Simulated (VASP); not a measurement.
OSZICAR of a VASP run on Zn₃₆NO₃₅:

File OSZICAR:
```
       N       E                     dE             d eps       ncg     rms          rms(c)
DAV:   1    -0.406624903040E+03   -0.40662E+03   -0.23905E+01   969   0.430E+01    0.104E+01
DAV:   2    -0.406469333746E+03    0.15557E+00   -0.11783E+01   954   0.143E+01    0.350E+00
DAV:   3    -0.406503850385E+03   -0.34517E-01   -0.99787E-01   993   0.432E+00    0.194E+00
DAV:   4    -0.406508684956E+03   -0.48346E-02   -0.14934E-01   885   0.103E+00    0.111E+00
DAV:   5    -0.406504136888E+03    0.45481E-02   -0.70423E-03   939   0.343E-01    0.658E-01
DAV:   6    -0.406502246920E+03    0.18900E-02   -0.13764E-03  1065   0.170E-01    0.395E-01
DAV:   7    -0.406501762118E+03    0.48480E-03   -0.11375E-03   876   0.890E-02    0.234E-01
DAV:   8    -0.406501592594E+03    0.16952E-03   -0.11918E-04   939   0.475E-02    0.138E-01
DAV:   9    -0.406501535128E+03    0.57466E-04   -0.90222E-05   876   0.309E-02    0.810E-02
DAV:  10    -0.406501513360E+03    0.21768E-04   -0.16119E-05   570   0.279E-02    0.487E-02
DAV:  11    -0.406501505095E+03    0.82648E-05   -0.22000E-05   570   0.179E-02
   1 F= -.40650151E+03 E0= -.40650151E+03  d E =-.147490E-15
```

Q: Which electronic solver shows in the log?

A: It is blocked Davidson (ALGO = Normal, or the opening steps of other solvers). The INCAR had ALGO = Normal.

Q: Can the final energy be trusted as converged?

A: The run converged. It stopped with EDIFF = 1E-5, NELM = 50 (HSE06 screened hybrid, plane waves, VASP's PBE PAW potentials (set 64)).  The cell is charged, with a uniform compensating background. The supercell is sampled at Γ alone, which is coarse: total energies, pressure and levels can be off, energies of defects by several tenths of an eV.

The cell is a supercell with a defect, built from ZnO (wurtzite): N_O, charge -1. The cell's shape comes from a PBE relaxation. The run is not spin-polarised, so no state with unpaired spins was tried.
